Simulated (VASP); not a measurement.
# Cd2TeS (P1) in VASP: a series of runs

Aim: see how the results for Cd2TeS move with the level of theory and the settings. Levels: PBE, r2SCAN. Tasks: single point.

All numbers are computed with VASP 6.6.1; they aren't measurements. Logs are shortened: lines on timing, memory, paths and dates and some standing lists are left out, and cuts for length are marked.

**1. The cell of the first run**

The typed cell holds 4 atoms: a = 4.396 Å, b = 4.491 Å, c = 7.203 Å, α = 90.00°, β = 90.00°, γ = 122.15°.

**2. Single point, PBE (shear xy strain -5.0%)**

Contents of INCAR:

```
PREC = Accurate ; ENCUT = 500
EDIFF = 1E-6 ; ISMEAR = -1
SIGMA = 0.02 ; LREAL = False
LASPH = True ; NELM = 120
ALGO = Normal ; ISIF = 2
LWAVE = False ; LCHARG = False
GGA = PE ; NBANDS = 26
GGA_COMPAT = False
```

Contents of KPOINTS:

```
Automatic mesh
0
Gamma
  6 6 4
```

Contents of POSCAR:

```
Cd2TeS
1.0
    4.3948538170     -0.1105305735      0.0000000000
   -2.2931491931      3.8613203382      0.0000000000
    0.0000000000      0.0000000000      7.2034508383
S Te Cd
1 1 2
Direct
    0.6523047014      0.3318298206      0.0042708901
    0.3505112490      0.6682492505      0.4940365874
    0.6691471041      0.3341506047      0.6516705849
    0.3280369455      0.6657703242      0.1000219377
```

Potentials or basis: VASP PAW PBE potentials, release 64 (S, Te, Cd).

The run is started by

```bash
$ cat potpaw_PBE.64/S/POTCAR potpaw_PBE.64/Te/POTCAR potpaw_PBE.64/Cd/POTCAR > POTCAR
$ mpirun -np 1 vasp_std > vasp.out
```

OUTCAR:

```text
PREC = Accurate
   ENCUT = 500
   EDIFF = 1E-6
   ISMEAR = -1
   LREAL = False
   LASPH = True
   NELM = 120
   ISIF = 2
   GGA = PE

 ion  position               nearest neighbor table
   1  0.652  0.332  0.004-   3 2.54   4 2.61   4 2.63   4 2.65
   2  0.351  0.668  0.494-   3 2.78   3 2.78   3 2.78   4 2.84
   3  0.669  0.334  0.652-   1 2.54   2 2.78   2 2.78   2 2.78
   4  0.328  0.666  0.100-   1 2.61   1 2.63   1 2.65   2 2.84

  LATTYP: Found a simple monoclinic cell.
 ALAT       =     4.2994867351
 B/A-ratio  =     1.6754211100
 C/A-ratio  =     1.0225042639
 COS(beta)  =    -0.4667388998

  Lattice vectors:

 A1 = (   2.1017046239,   3.7507897647,   0.0000000000)
 A2 = (   0.0000000000,   0.0000000000,  -7.2034508383)
 A3 = (  -4.3948538170,   0.1105305735,   0.0000000000)

Analysis of symmetry for initial positions (statically):
=====================================================================
 Subroutine PRICEL returns:
 Original cell was already a primitive cell.

 Routine SETGRP: Setting up the symmetry group for a
 simple monoclinic supercell.

 Subroutine GETGRP returns: Found  1 space group operations
 (whereof  1 operations were pure point group operations)
 out of a pool of  4 trial point group operations.

The static configuration has the point symmetry C_1 .

Analysis of symmetry for dynamics (positions and initial velocities):
=====================================================================
 Subroutine PRICEL returns:
 Original cell was already a primitive cell.

 Routine SETGRP: Setting up the symmetry group for a
 simple monoclinic supercell.

 Subroutine GETGRP returns: Found  1 space group operations
 (whereof  1 operations were pure point group operations)
 out of a pool of  4 trial point group operations.

The dynamic configuration has the point symmetry C_1 .

 Subroutine INISYM returns: Found  1 space group operations
 (whereof  1 operations are pure point group operations),
 and found     1 'primitive' translations

----------------------------------------------------------------------------------------

                                     Primitive cell

  volume of cell :     120.4163

  direct lattice vectors                    reciprocal lattice vectors
[... 87 lines left out ...]
   LSORBIT =      F    spin-orbit coupling
   LASPH  =      T    aspherical Exc in radial PAW
   ENCUT  =  500.0 eV  36.75 Ry    6.06 a.u.   8.02  8.19 13.13*2*pi/ulx,y,z
   NELM   =    120;   NELMIN=  2; NELMDL= -5     # of ELM steps
   EDIFF  = 0.1E-05   stopping-criterion for ELM
   LREAL  =      F    real-space projection
   EDIFFG = 0.1E-04   stopping-criterion for IOM
   NSW    =      0    number of steps for IOM
   IBRION =     -1    ionic relax: 0-MD 1-quasi-New 2-CG
   NFREE  =      0    steps in history (QN), initial steepest desc. (CG)
   ISIF   =      2    stress and relaxation
   ISYM   =      2    0-nonsym 1-usesym 2-fastsym
   POTIM  = 0.5000    time-step for ionic-motion
   TEBEG  =    0.0;   TEEND  =   0.0 temperature during run
   PSTRESS=    0.0 pullay stress
   NELECT =      36.0000    total number of electrons
   NUPDOWN=      -1.0000    fix difference up-down
   EMIN   =  10.00;   EMAX   =-10.00  energy-range for DOS
   EFERMI =   0.00;   METHOD = LEGACY
   ISMEAR =    -1;   SIGMA  =   0.02  broadening in eV -4-tet -1-fermi 0-gaus
   EFERMI_NEDOS =   21; number of points for ismear=-14 and -15
   IALGO  =     38    algorithm
   IMIX   =      4    mixing-type and parameters
     AMIX     =   0.40;   BMIX     =  1.00
     AMIX_MAG =   1.60;   BMIX_MAG =  1.00
  volume/ion in A,a.u.               =      30.10       203.15
  Fermi-wavevector in a.u.,A,eV,Ry     =   1.094663  2.068614 16.303695  1.198288
  Thomas-Fermi vector in A             =   2.230972
   LORBIT       =      0    0 simple, 1 ext, 2 COOP (PROOUT), +10 PAW based schemes
   GGA     = PE    functional components
   LHFCALC =     F    Hartree Fock is set to
   AEXX    =    0.0000 exact exchange contribution
   IVDW    =     0    specifies the selected vdW correction
   LEPSILON=     F    determine dielectric tensor
   LRPA    =     F    only Hartree local field effects (RPA)
 non-spin polarized calculation
  energy-cutoff  :      500.00
  volume of cell :      120.42
 maximum number of plane-waves:      3078
   NGX = 17   NGY = 17   NGZ = 27

 number of electron      36.0000002 magnetization

 Free energy of the ion-electron system (eV)
  ---------------------------------------------------
  ext. energy  EPLUGINS =         0.00000000
  ---------------------------------------------------
  free energy    TOTEN  =       -10.72723879 eV

  energy without entropy =      -10.72671452  energy(sigma->0) =      -10.72697666

 E-fermi :   2.2634     XC(G=0):  -8.7314

 val. band max:        2.2266848435   @ k =   0.0000   0.0000   0.0000
 cond. band min:       2.2720207532   @ k =   0.0000   0.0000   0.0000
 fundamental gap:      0.0453359097
 Fermi energy:         2.2634258783

 k-point     1 :       0.0000    0.0000    0.0000
  band No.  band energies     occupation
      1     -10.5566      2.00000
      2      -8.9151      2.00000
      3      -6.3179      2.00000
      4      -6.3153      2.00000
      5      -6.2686      2.00000
      6      -6.1203      2.00000
[... 685 lines left out ...]
     25       9.2313      0.00000
     26       9.6087      0.00000

 [... further k-points ...]

------------------------ aborting loop because EDIFF is reached ----------------------------------------

  FORCE on cell =-STRESS in cart. coord.  units (eV):
  Direction    XX          YY          ZZ          XY          YZ          ZX
  --------------------------------------------------------------------------------------
  -------------------------------------------------------------------------------------
  Total        0.9747257      1.0340023      1.0791108      0.5036005      0.0061271      0.0549217
  in kB       12.9690357     13.7577303     14.3579127      6.7005645      0.0815230      0.7307502
  external PRESSURE =      13.6948929 kB  Pullay stress =       0.0000000 kB

 VOLUME and BASIS-vectors are now :
 -----------------------------------------------------------------------------
  energy-cutoff  :      500.00
  volume of cell :      120.42
      direct lattice vectors                 reciprocal lattice vectors
     4.394853817 -0.110530574  0.000000000     0.230988905  0.137178989  0.000000000
    -2.293149193  3.861320338  0.000000000     0.006612074  0.262905531  0.000000000
     0.000000000  0.000000000  7.203450838     0.000000000  0.000000000  0.138822354

 POSITION                                       TOTAL-FORCE (eV/Angst)
 -----------------------------------------------------------------------------------
      2.10585      1.20920      0.03077        -0.007924     -0.000440      0.025511
      0.00805      2.54158      3.55877         0.011835     -0.000383     -0.032266
      2.17455      1.21630      4.69428        -0.008062      0.001503      0.014149
     -0.08504      2.53449      0.72050         0.004152     -0.000681     -0.007394
 -----------------------------------------------------------------------------------
    total drift:                                0.000202      0.000451      0.000077

  FREE ENERGIE OF THE ION-ELECTRON SYSTEM (eV)
  ---------------------------------------------------
  free  energy   TOTEN  =       -10.7272387933 eV

  energy  without entropy=      -10.7267145197  energy(sigma->0) =      -10.72697666
```

stdout:

```text
POSCAR found type information on POSCAR S TeCd
 POSCAR found :  3 types and       4 ions
 scaLAPACK will be used
 LDA part: xc-table for (Slater+PW92), standard interpolation
 POSCAR, INCAR and KPOINTS ok, starting setup
 FFT: planning ... GRIDC
 FFT: planning ... GRID_SOFT
 FFT: planning ... GRID
 WAVECAR not read
 entering main loop
```

Run time: 3.4 min. Hardware: 1 thread of Oxide Virtual Turin-like, shared host; peak memory 0.35 GiB.

Results:

| Quantity | Value |
| --- | --- |
| Free energy | -10.7272 eV |
| Pressure | 1.4 GPa |
| Largest force | 0.034 eV/Å |
| Band gap on the k mesh | 0.05 eV |

Forces on the atoms (eV/Å):
```
S   -0.008  0.000  0.026
Te   0.012  0.000 -0.032
Cd  -0.008  0.002  0.014
Cd   0.004 -0.001 -0.007
```

Caveat: the cell differs from its parent crystal (shear xy strain -5.0%); semilocal functionals underestimate gaps, and a narrow one can read as zero; spin-orbit coupling is left out, which moves the levels of the heavy elements.

(Part 1 of 2 ends here.)
